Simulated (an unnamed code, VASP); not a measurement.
**BAsCl2 in VASP and in the unnamed code**

```xyz
4
Lattice="3.5022 0.0000 0.0000 -1.7511 3.0330 0.0000 0.0000 0.0000 33.2933" Properties=species:S:1:pos:R:3 pbc="T T T"
B     0.0000    2.0220   16.3220
As    1.7511    1.0110   15.6817
Cl    0.0000    2.0220   18.1314
Cl    1.7511    1.0110   13.5149
```

The cell was built by a generator and needn't be a form met in nature.

Alike in both runs: functional PBE; dispersion D3(BJ); k mesh 9 × 9 × 1; occupations gaussian, width 0.1 eV; no spin polarisation.

The unnamed code relaxed the structure, and its values are those at the end. VASP's run is a single point on that final structure, the one shown.

|  | VASP | unnamed code |
| --- | --- | --- |
| version | VASP 6.6.1 | unnamed code |
| potentials or method | VASP PAW PBE potentials, release 64 (B, As, Cl) | scalar-relativistic, plane waves, PAW |
| plane-wave cutoff (eV) | 520 | 420 |
| valence electrons in the cell | 22 | 32 |

```tsv
	VASP	unnamed code	unnamed code less VASP
gap on the k mesh at the Fermi level (eV)	1.67	1.66	-0.013
least direct gap on the mesh (eV)	1.67	1.66	-0.013
rms of the force components (eV/Å)	0.027	0.000	-0.0266
```

With one functional, cell and mesh, what is left measures potentials, basis and numerics. The two sets of potentials don't hold the same shells in valence. The unnamed code warned: «slab_cell_height_set».

A hybrid or GW would open this gap; PBE tends to underestimate it.
